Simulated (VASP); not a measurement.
Level of theory: PBE GGA with spin-orbit coupling, VASP's PBE PAW potentials (set 64) (plane waves; VASP).

VASP input:

POSCAR:
```
MnSb
1
    4.0913940000     0.0000000000     0.0000000000
   -2.0456970000     3.5432520000     0.0000000000
    0.0000000000     0.0000000000     5.7009830000
Mn Sb
2 2
Direct
  0.0000000000   0.0000000000   0.0000000000
  0.0000000000   0.0000000000   0.5000000000
  0.6666670000   0.3333330000   0.7500000000
  0.3333330000   0.6666670000   0.2500000000
```

**INCAR**
```
SYSTEM = MnSb
PREC = Accurate
ENCUT = 300
EDIFF = 1E-6
NELM = 100
ALGO = Normal
LREAL = .FALSE.
LASPH = .TRUE.
ISMEAR = -1
SIGMA = 0.1
GGA = PE
LMAXMIX = 4
LWAVE = .FALSE.
LCHARG = .FALSE.
ISIF = 2
LSORBIT = .TRUE.
LNONCOLLINEAR = .TRUE.
GGA_COMPAT = .FALSE.
LORBIT = 11
```

**KPOINTS**
```
Automatic mesh
0
Gamma
5 5 3
0 0 0
```

POTCAR, in this order: Mn_pv Sb (PBE.64 set). Program: vasp_ncl. The INCAR's line for the spin-polarised start is left out here.

At this cut-off the stress carries a Pulay error, which pulls relaxed volumes low. The run has a spin-polarised start.

Estimate the energy per atom (σ→0), pressure, band gap (on the k-mesh).

```json
{
  "energy per atom (σ→0)": "-6.630 eV/atom",
  "band gap (on the k-mesh)": "none (metal, semimetal or under 0.01 eV)",
  "pressure": "-1.28 GPa"
}
```

OSZICAR:
```
...
DAV:  37    -0.265613920775E+02    0.99517E-06   -0.64225E-05   984   0.497E-02    0.275E-03
DAV:  38    -0.265613898339E+02    0.22436E-05   -0.36453E-05   984   0.371E-02    0.246E-03
DAV:  39    -0.265613861808E+02    0.36531E-05   -0.15096E-05   984   0.261E-02    0.175E-03
DAV:  40    -0.265613871920E+02   -0.10112E-05   -0.16240E-05   984   0.258E-02    0.191E-03
DAV:  41    -0.265613864582E+02    0.73383E-06   -0.19038E-05   976   0.298E-02    0.162E-03
DAV:  42    -0.265613847805E+02    0.16777E-05   -0.69107E-06   980   0.176E-02    0.101E-03
DAV:  43    -0.265613848513E+02   -0.70781E-07   -0.21417E-06   980   0.941E-03
   1 F= -.26561385E+02 E0= -.26521478E+02  d E =-.798139E-01  mag=     0.0000    -0.0000     6.4867
```

The structure comes from a computed database's MnSb entry; how it stands against other phases isn't given here. The cell was not relaxed at this level. The k-mesh is coarse (spacing up to 0.37 per Å, 2π included), so the numbers may not be converged in it. The run is one of a series of settings (GGA_COMPAT = .FALSE., ISPIN removed, LNONCOLLINEAR = .TRUE., LSORBIT = .TRUE., another spin-polarised start, program vasp_ncl against the base run), some of them coarse on purpose.
